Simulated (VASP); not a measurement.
# HfTe2 in VASP: further runs

Runs on HfTe2. Level: PBE+D3(BJ). Tasks: single point.

Everything below comes from runs of VASP 6.6.1. Logs are shortened: lines on timing, memory, paths and dates and some standing lists are left out, and cuts for length are marked.

## (1) The structure

The cell holds a slab with vacuum, 3 atoms: a = 3.905 Å, b = 3.905 Å, c = 32.000 Å, α = 90.00°, β = 90.00°, γ = 120.00°.

The cell was built by a generator and needn't be a form met in nature.

## (2) Single point, PBE+D3(BJ)

INCAR

```
SYSTEM = HfTe2
  PREC = Accurate
  ENCUT = 520
  EDIFF = 1E-6
  ISMEAR = 0
  SIGMA = 0.1
  LREAL = .False.
  LASPH = .True.
  NELM = 100
  ALGO = Fast
  ISIF = 2
  LWAVE = .False.
  LCHARG = .False.
  LDIPOL = .True.
  IDIPOL = 3
  DIPOL = 0.5 0.5 0.500
  GGA = PE
  IVDW = 12
  NBANDS = 18
```

KPOINTS

```
Automatic mesh
0
Gamma
  12 12 1
  0 0 0
```

POSCAR

```
HfTe2
1.0
    3.9047442796      0.0000000000      0.0000000000
   -1.9523721398      3.3816077414      0.0000000000
    0.0000000000      0.0000000000     32.0000000000
Hf Te
1 2
Direct
    0.0000000000      0.0000000000      0.5000000000
    0.3333333333      0.6666666667      0.5560914812
    0.6666666667      0.3333333333      0.4439085188
```

Potentials or basis: VASP PAW PBE potentials, release 64 (Hf_pv, Te).

Started as:

```
$ cat potpaw_PBE.64/Hf_pv/POTCAR potpaw_PBE.64/Te/POTCAR > POTCAR
$ mpirun -np 1 vasp_std > vasp.out
```

OUTCAR:

```text
SYSTEM = HfTe2
   PREC = Accurate
   ENCUT = 520
   EDIFF = 1E-6
   ISMEAR = 0
   LREAL = .False.
   LASPH = .True.
   NELM = 100
   ISIF = 2
   GGA = PE
   IVDW = 12
 IVDW          = 12

 ion  position               nearest neighbor table
   1  0.000  0.000  0.500-   2 2.88   3 2.88   2 2.88   3 2.88   3 2.88   2 2.88
   2  0.333  0.667  0.556-   1 2.88   1 2.88   1 2.88
   3  0.667  0.333  0.444-   1 2.88   1 2.88   1 2.88

  LATTYP: Found a hexagonal cell.
 ALAT       =     3.9047442796
 C/A-ratio  =     8.1951589422

  Lattice vectors:

 A1 = (   3.9047442796,   0.0000000000,   0.0000000000)
 A2 = (  -1.9523721398,   3.3816077414,   0.0000000000)
 A3 = (   0.0000000000,   0.0000000000,  32.0000000000)

Analysis of symmetry for initial positions (statically):
=====================================================================
 Subroutine PRICEL returns:
 Original cell was already a primitive cell.

 Routine SETGRP: Setting up the symmetry group for a
 hexagonal supercell.

 Subroutine GETGRP returns: Found 12 space group operations
 (whereof 12 operations were pure point group operations)
 out of a pool of 24 trial point group operations.

The static configuration has the point symmetry D_3d.

Analysis of symmetry for dynamics (positions and initial velocities):
=====================================================================
 Subroutine PRICEL returns:
 Original cell was already a primitive cell.

 Routine SETGRP: Setting up the symmetry group for a
 hexagonal supercell.

 Subroutine GETGRP returns: Found 12 space group operations
 (whereof 12 operations were pure point group operations)
 out of a pool of 24 trial point group operations.

The dynamic configuration has the point symmetry D_3d.

 Subroutine INISYM returns: Found 12 space group operations
 (whereof 12 operations are pure point group operations),
 and found     1 'primitive' translations

----------------------------------------------------------------------------------------

                                     Primitive cell

  volume of cell :     422.5380

  direct lattice vectors                    reciprocal lattice vectors
     3.904744280  0.000000000  0.000000000     0.256098717  0.147858663  0.000000000
    -1.952372140  3.381607741  0.000000000     0.000000000  0.295717326  0.000000000
     0.000000000  0.000000000 32.000000000     0.000000000  0.000000000  0.031250000

  length of vectors
     3.904744280  3.904744280 32.000000000     0.295717326  0.295717326  0.031250000

[... 85 lines left out ...]
   TEBEG  =    0.0;   TEEND  =   0.0 temperature during run
   PSTRESS=    0.0 pullay stress
   NELECT =      22.0000    total number of electrons
   NUPDOWN=      -1.0000    fix difference up-down
   EMIN   =  10.00;   EMAX   =-10.00  energy-range for DOS
   EFERMI =   0.00;   METHOD = LEGACY
   ISMEAR =     0;   SIGMA  =   0.10  broadening in eV -4-tet -1-fermi 0-gaus
   EFERMI_NEDOS =   21; number of points for ismear=-14 and -15
   IALGO  =     68    algorithm
   IMIX   =      4    mixing-type and parameters
     AMIX     =   0.40;   BMIX     =  1.00
     AMIX_MAG =   1.60;   BMIX_MAG =  1.00
  volume/ion in A,a.u.               =     140.85       950.48
  Fermi-wavevector in a.u.,A,eV,Ry     =   0.611309  1.155206  5.084472  0.373698
  Thomas-Fermi vector in A             =   1.667186
   LORBIT       =      0    0 simple, 1 ext, 2 COOP (PROOUT), +10 PAW based schemes
   GGA     = PE    functional components
   LHFCALC =     F    Hartree Fock is set to
   AEXX    =    0.0000 exact exchange contribution
   IVDW    =    12    specifies the selected vdW correction
   LEPSILON=     F    determine dielectric tensor
   LRPA    =     F    only Hartree local field effects (RPA)
 non-spin polarized calculation
 RMM-DIIS sequential band-by-band and
 Gauss-broadening in eV      SIGMA  =   0.10
  energy-cutoff  :      520.00
  volume of cell :      422.54
 maximum number of plane-waves:     11427
 NGX is ok and might be reduce to    30
   NGX = 15   NGY = 15   NGZ =119

 dipolmoment           0.000000      0.000000      0.000000 electrons x Angstroem

 number of electron      21.9999999 magnetization

 dipolmoment           0.000000      0.000000     -0.000000 electrons x Angstroem

 Free energy of the ion-electron system (eV)
  ---------------------------------------------------
  ext. energy  EPLUGINS =         0.00000000
  ---------------------------------------------------
  free energy    TOTEN  =       -18.65512007 eV

  energy without entropy =      -18.64992345  energy(sigma->0) =      -18.65252176

 E-fermi :  -2.5171     XC(G=0):  -2.4050

 val. band max:       -2.5472379170   @ k =   0.4167   0.0000   0.0000
 cond. band min:      -2.4504868789   @ k =   0.0833   0.0000   0.0000
 fundamental gap:      0.0967510381
 Fermi energy:        -2.5170721745

 k-point     1 :       0.0000    0.0000    0.0000
  band No.  band energies     occupation
      1     -34.0262      2.00000
      2     -34.0262      2.00000
      3     -34.0176      2.00000
      4     -14.5666      2.00000
      5     -13.5843      2.00000
      6      -7.1217      2.00000
[... 376 lines left out ...]
      5     -12.9579      2.00000
      6      -6.7778      2.00000
[... 10 lines left out ...]
     17       2.1927      0.00000
     18       4.2224      0.00000

------------------------ aborting loop because EDIFF is reached ----------------------------------------

 vacuum level on the upper side and lower side of the slab       (xc-potential included)        -0.006        -0.006

 Edisp (eV)   -0.91233

 E8    (eV) :    -0.4654

  FORCE on cell =-STRESS in cart. coord.  units (eV):
  Direction    XX          YY          ZZ          XY          YZ          ZX
  --------------------------------------------------------------------------------------
  -------------------------------------------------------------------------------------
  Total      -0.09946    -0.09946    -0.09250     0.00000    -0.00000     0.00000
  in kB      -0.37713    -0.37713    -0.35073     0.00000    -0.00000     0.00000
  external pressure =       -0.37 kB  Pullay stress =        0.00 kB

 VOLUME and BASIS-vectors are now :
 -----------------------------------------------------------------------------
  energy-cutoff  :      520.00
  volume of cell :      422.54
      direct lattice vectors                 reciprocal lattice vectors
     3.904744280  0.000000000  0.000000000     0.256098717  0.147858663  0.000000000
    -1.952372140  3.381607741  0.000000000     0.000000000  0.295717326  0.000000000
     0.000000000  0.000000000 32.000000000     0.000000000  0.000000000  0.031250000

 POSITION                                       TOTAL-FORCE (eV/Angst)
 -----------------------------------------------------------------------------------
      0.00000      0.00000     16.00000        -0.000000      0.000000      0.000000
     -0.00000      2.25441     17.79493         0.000000      0.000000     -0.023790
      1.95237      1.12720     14.20507        -0.000000      0.000000      0.023790
 -----------------------------------------------------------------------------------
    total drift:                               -0.000000     -0.000000      0.000000

  FREE ENERGIE OF THE ION-ELECTRON SYSTEM (eV)
  ---------------------------------------------------
  free  energy   TOTEN  =       -19.5674496488 eV

  energy  without entropy=      -19.5622530203  energy(sigma->0) =      -19.56485133

 vacuum level on the upper side and lower side of the slab         2.168         2.168
```

It took 5.6 min on 1 thread of Intel Xeon 6975P-C (Granite Rapids), shared host; peak memory 0.59 GiB.

Results:

| Item | Value |
| --- | --- |
| Free energy | -19.5674 eV |
| Largest force | 0.024 eV/Å |
| Band gap on the k mesh | none (metal or under the smearing width) |
| Dispersion energy per atom | -0.304 eV |

Forces in eV/Å, atoms in the order of the input:
```
Hf   0.000  0.000  0.000
Te   0.000  0.000 -0.024
Te   0.000  0.000  0.024
```

Spin-orbit coupling is left out, which matters for the levels of Hf, Te.

## (3) Single point, PBE+D3(BJ)

This run uses another cell than the first one, of 141.63 Å³/atom, 1.006 times its volume.

INCAR

```
PREC = Accurate ; ENCUT = 520
EDIFF = 1E-7 ; ISMEAR = 0
SIGMA = 0.1 ; LREAL = False
LASPH = True ; NELM = 100
ALGO = Fast ; ISIF = 2
LWAVE = False ; LCHARG = False
LDIPOL = True ; IDIPOL = 3
DIPOL = 0.5 0.5 0.500 ; GGA = PE
IVDW = 12 ; NBANDS = 18
```

KPOINTS

```
regular mesh
0
Gamma
  12 12 1
```

POSCAR

```
HfTe2
1.0
    3.9156529492      0.0000000000      0.0000000000
   -1.9578264746      3.3910549264      0.0000000000
    0.0000000000      0.0000000000     32.0000000000
Hf Te
1 2
Direct
    0.0000000000      0.0000000000      0.5000000000
    0.3333333333      0.6666666667      0.5558779827
    0.6666666667      0.3333333333      0.4441220173
```

Potentials or basis: VASP PAW PBE potentials, release 64 (Hf_pv, Te).

Started as:

```
$ cat potpaw_PBE.64/Hf_pv/POTCAR potpaw_PBE.64/Te/POTCAR > POTCAR
$ mpirun -np 1 vasp_std > vasp.out
```

OUTCAR:

```text
PREC = Accurate
   ENCUT = 520
   EDIFF = 1E-7
   ISMEAR = 0
   LREAL = False
   LASPH = True
   NELM = 100
   ISIF = 2
   GGA = PE
   IVDW = 12
 IVDW          = 12

 ion  position               nearest neighbor table
   1  0.000  0.000  0.500-   2 2.88   3 2.88   2 2.88   3 2.88   3 2.88   2 2.88
   2  0.333  0.667  0.556-   1 2.88   1 2.88   1 2.88
   3  0.667  0.333  0.444-   1 2.88   1 2.88   1 2.88

  LATTYP: Found a hexagonal cell.
 ALAT       =     3.9156529492
 C/A-ratio  =     8.1723279400

  Lattice vectors:

 A1 = (   3.9156529492,   0.0000000000,   0.0000000000)
 A2 = (  -1.9578264746,   3.3910549264,   0.0000000000)
 A3 = (   0.0000000000,   0.0000000000,  32.0000000000)

Analysis of symmetry for initial positions (statically):
=====================================================================
 Subroutine PRICEL returns:
 Original cell was already a primitive cell.

 Routine SETGRP: Setting up the symmetry group for a
 hexagonal supercell.

 Subroutine GETGRP returns: Found 12 space group operations
 (whereof 12 operations were pure point group operations)
 out of a pool of 24 trial point group operations.

The static configuration has the point symmetry D_3d.

[... 169 lines left out ...]

 k-point     1 :       0.0000    0.0000    0.0000
  band No.  band energies     occupation
      1     -34.0651      2.00000
      2     -34.0651      2.00000
      3     -34.0568      2.00000
      4     -14.5723      2.00000
      5     -13.5827      2.00000
      6      -7.1179      2.00000
[... 376 lines left out ...]
      5     -12.9799      2.00000
      6      -6.7948      2.00000
[... 10 lines left out ...]
     17       2.1879      0.00000
     18       4.3778      0.00000

------------------------ aborting loop because EDIFF is reached ----------------------------------------

 vacuum level on the upper side and lower side of the slab       (xc-potential included)        -0.007        -0.007

 Edisp (eV)   -0.90846

 E8    (eV) :    -0.4636

  FORCE on cell =-STRESS in cart. coord.  units (eV):
  Direction    XX          YY          ZZ          XY          YZ          ZX
  --------------------------------------------------------------------------------------
  -------------------------------------------------------------------------------------
  Total      -0.18149    -0.18149    -0.03960     0.00000    -0.00000    -0.00000
  in kB      -0.68436    -0.68436    -0.14931     0.00000    -0.00000    -0.00000
  external pressure =       -0.51 kB  Pullay stress =        0.00 kB

 VOLUME and BASIS-vectors are now :
 -----------------------------------------------------------------------------
  energy-cutoff  :      520.00
  volume of cell :      424.90
      direct lattice vectors                 reciprocal lattice vectors
     3.915652949  0.000000000  0.000000000     0.255385248  0.147446742  0.000000000
    -1.957826475  3.391054926  0.000000000     0.000000000  0.294893484  0.000000000
     0.000000000  0.000000000 32.000000000     0.000000000  0.000000000  0.031250000

 POSITION                                       TOTAL-FORCE (eV/Angst)
 -----------------------------------------------------------------------------------
      0.00000      0.00000     16.00000        -0.000000      0.000000     -0.000000
     -0.00000      2.26070     17.78810        -0.000000     -0.000000     -0.008890
      1.95783      1.13035     14.21190         0.000000      0.000000      0.008890
 -----------------------------------------------------------------------------------
    total drift:                               -0.000000     -0.000000      0.000000

  FREE ENERGIE OF THE ION-ELECTRON SYSTEM (eV)
  ---------------------------------------------------
  free  energy   TOTEN  =       -19.5669168242 eV

  energy  without entropy=      -19.5611514339  energy(sigma->0) =      -19.56403413

 vacuum level on the upper side and lower side of the slab         2.153         2.153
```

Run time: 6.1 min. Hardware: 1 thread of Intel Xeon 6975P-C (Granite Rapids), shared host; peak memory 0.57 GiB.

Results:

| Item | Value |
| --- | --- |
| Free energy | -19.5669 eV |
| Largest force | 0.009 eV/Å |
| Band gap on the k mesh | none (metal or under the smearing width) |
| Dispersion energy per atom | -0.303 eV |

Forces on the atoms (eV/Å):
```
Hf   0.000  0.000  0.000
Te   0.000  0.000 -0.009
Te   0.000  0.000  0.009
```

Levels at points of the mesh, in eV from the Fermi level:
```tsv
k point	band 9	band 10	band 11	band 12	band 13	band 14
(0.00, 0.00, 0.00)	-1.53	0.44	0.44	0.94	0.96	0.96
(0.50, 0.00, 0.00)	-2.17	-1.88	-0.99	-0.06	2.55	2.65
```

Spin-orbit coupling is left out, which matters for the levels of Hf, Te.
